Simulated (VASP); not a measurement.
```yaml
crystal:
  lattice:
    - [1.77000, -3.06573, 0.00000]
    - [1.77000, 3.06573, 0.00000]
    - [0.00000, 0.00000, 6.01000]
  atoms:
    - { symbol: Ti, position: [0.00000, 0.00000, 0.00000] }
    - { symbol: Se, position: [0.33333, 0.66667, 0.25500] }
    - { symbol: Se, position: [0.66667, 0.33333, 0.74500] }
```

Computed with PBE GGA, VASP's PBE PAW potentials (set 64) (plane waves; VASP). Numerical set-up: 400 eV cut-off, 8×8×4 Γ-centred mesh, first-order Methfessel-Paxton smearing of 0.10 eV, potentials Ti_sv Se.

Problem. Give the stress tensor in GPa (positive for a compressed cell).

Solution. 
```
0.66  0.00  0.00
0.00  0.66  0.00
0.00  0.00  1.97
```
The pressure is its mean diagonal, 1.10 GPa.

The compound is TiSe2 in the 1T layered structure. The cell was not relaxed at this level. The run is one of a series of settings (KPOINTS 8×8×4 Γ-centred mesh against the base run), some of them coarse on purpose.
